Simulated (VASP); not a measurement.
The cell holds one GaN (wurtzite) (1 1 -2 0) slab, with vacuum along c, ions free to move until forces fall under 0.03 eV/Å, no reconstruction beyond this cell, dipole correction on. Ionisation potential and electron affinity count from the cell's own band edges, surface states included.

Here is the system:

```xyz
24
Lattice="5.2406 0.0000 0.0000 0.0000 5.5766 0.0000 0.0000 0.0000 24.7984" Properties=species:S:1:pos:R:3 pbc="T T T"
Ga     0.1096     4.9198    16.2158
Ga     2.7299     3.4451    16.2158
Ga     5.2200     2.3089    14.8761
Ga     2.5997     0.4794    14.8761
Ga     5.2271     5.1089    13.1856
Ga     2.6069     3.2561    13.1856
Ga     5.2271     2.3205    11.6128
Ga     2.6069     0.4678    11.6128
Ga     5.2200     5.0972     9.9223
Ga     2.5997     3.2677     9.9223
Ga     0.1096     2.1315     8.5826
Ga     2.7299     0.6568     8.5826
N      1.9370     5.1247    16.4455
N      4.5573     3.2402    16.4455
N      1.9511     2.3205    14.8325
N      4.5714     0.4678    14.8325
N      1.9635     5.1208    13.2116
N      4.5838     3.2441    13.2116
N      1.9635     2.3325    11.5868
N      4.5838     0.4558    11.5868
N      1.9511     5.1089     9.9659
N      4.5714     3.2561     9.9659
N      1.9370     2.3364     8.3529
N      4.5573     0.4519     8.3529
```

All values below come from PBE GGA, VASP's PBE PAW potentials (set 64) (plane waves; VASP). Run with 450 eV cut-off, 4×4×1 Γ-centred mesh, Gaussian smearing of 0.050 eV, potentials Ga_d N.

Slab and bulk use different k-meshes, so the surface energy is good to a few per cent at best.

### Question
Predict its surface energy, ionisation potential, electron affinity, band gap (on the k-mesh).

### Answer

```
Property                       Result
------------------------  -----------
surface energy            102 meV/Å^2
ionisation potential          5.88 eV
electron affinity             4.22 eV
band gap (on the k-mesh)      1.66 eV
```

The cell is a thin slab with vacuum, built from GaN (wurtzite): (110) face.
